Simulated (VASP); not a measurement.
```xyz
3
Lattice="0.0000 2.7464 2.7464 2.7464 0.0000 2.7464 2.7464 2.7464 0.0000" Properties=species:S:1:pos:R:3 pbc="T T T"
Cd     2.7464     0.0000     2.7464
F      1.3732     1.3732     1.3732
F      4.1196     4.1196     4.1196
```

These are PBE GGA, VASP's PBE PAW potentials (set 64) (plane waves; VASP) values and carry that method's errors. Numerical set-up: 600 eV cut-off, 10×10×10 Γ-centred mesh, Gaussian smearing of 0.050 eV, potentials Cd F.

Each row applies one change to this cell, which was relaxed at other settings and keeps the small stress of the first row; at a fixed cut-off the stress holds a Pulay part, so it need not integrate to ΔE exactly. Stress is in GPa, positive when the cell is compressed; gaps are those on the k-mesh, and 0.00 means metallic.

```
change                                            ΔE (meV/atom)    σxx    σyy    σzz  largest shear component, with its sign (GPa)  largest force (eV/Å)  gap (eV)
------------------------------------------------  -------------  -----  -----  -----  --------------------------------------------  --------------------  --------
none                                                        0.0  -0.23  -0.23  -0.23                                          0.00                 0.000      2.87
shear strain γ_xy = +0.5 % with the ions relaxed            0.0  -0.23  -0.23  -0.23                                         -0.09                 0.001      2.87
shear strain γ_xy = -0.5 % with the ions relaxed            0.0  -0.23  -0.23  -0.23                                          0.09                 0.001      2.87
shear strain γ_xy = +2.0 % with the ions relaxed            0.3  -0.20  -0.20  -0.21                                         -0.35                 0.000      2.87
shear strain γ_xy = -2.0 % with the ions relaxed            0.3  -0.20  -0.20  -0.21                                          0.35                 0.000      2.87
shear strain γ_xy = +2.5 % with the ions relaxed            0.4  -0.19  -0.19  -0.19                                         -0.43                 0.000      2.87
shear strain γ_xy = -2.5 % with the ions relaxed            0.5  -0.19  -0.19  -0.19                                          0.43                 0.000      2.87
shear strain γ_xy = +3.0 % with the ions relaxed            0.7  -0.17  -0.17  -0.17                                         -0.52                 0.000      2.87
shear strain γ_xy = -3.0 % with the ions relaxed            0.7  -0.17  -0.17  -0.17                                          0.52                 0.000      2.87
```

Failed runs are left out, and for metals the shear rows, which the mesh's noise covers.

The compound is CdF2 in the fluorite structure.
